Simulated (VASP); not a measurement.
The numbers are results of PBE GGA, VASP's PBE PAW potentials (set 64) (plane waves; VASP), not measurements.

VASP ran on this input.

**POSCAR**
```
HgSe
3.10080
  0.0000000000   1.0000000000   1.0000000000
  1.0000000000   0.0000000000   1.0000000000
  1.0000000000   1.0000000000   0.0000000000
Hg Se
1 1
direct
  0.0000000000   0.0000000000   0.0000000000
  0.2500000000   0.2500000000   0.2500000000
```

### KPOINTS
```
Regular mesh
0
G
 7 7 7
```

INCAR:
```
LWAVE = .False.
EDIFF = 1E-6   # SCF stop (eV)
ISMEAR = 0   # Gaussian
ALGO = Normal
ISIF = 2
LREAL = .False.
PREC = Accurate
GGA = PE
ENCUT = 400   # plane-wave cut-off (eV)
LASPH = .True.   # aspherical one-centre terms
LMAXMIX = 6   # l cut-off of mixed one-centre charges
NELECT = 17.9
SYSTEM = HgSe
LCHARG = .False.
SIGMA = 0.05
NELM = 100   # most electronic steps
```

POTCAR, in this order: Hg Se (PBE.64 set). Program: vasp_std.

The cell is charged, with a uniform compensating background. Unless said otherwise, spin-orbit coupling is left out, though it shifts the bands of the heavy elements here.

Q: Estimate the energy per atom (σ→0), band gap (on the k-mesh).

A: 
The energy per atom (σ→0) is -2.089 eV/atom. The band gap (on the k-mesh) is none (metal, semimetal or under 0.01 eV).

### OSZICAR
```
...
DAV:   7    -0.418003029312E+01    0.64581E-02   -0.12296E-01   555   0.282E+00    0.262E+00
DAV:   8    -0.417903284796E+01    0.99745E-03   -0.13137E-02   540   0.163E+00    0.199E-01
DAV:   9    -0.417882316747E+01    0.20968E-03   -0.18217E-03   610   0.655E-01    0.464E-02
DAV:  10    -0.417882918777E+01   -0.60203E-05   -0.15679E-04   550   0.154E-01    0.318E-02
DAV:  11    -0.417883798924E+01   -0.88015E-05   -0.37828E-05   575   0.761E-02    0.140E-02
DAV:  12    -0.417883696809E+01    0.10212E-05   -0.71224E-06   545   0.369E-02    0.639E-03
DAV:  13    -0.417883702989E+01   -0.61802E-07   -0.72889E-07   343   0.706E-03
   1 F= -.41788370E+01 E0= -.41783989E+01  d E =-.876358E-03
```

The compound is HgSe in the zinc blende structure. The cell was not relaxed at this level. The run is one of a series of settings (NELECT = 17.9 against the base run), some of them coarse on purpose.
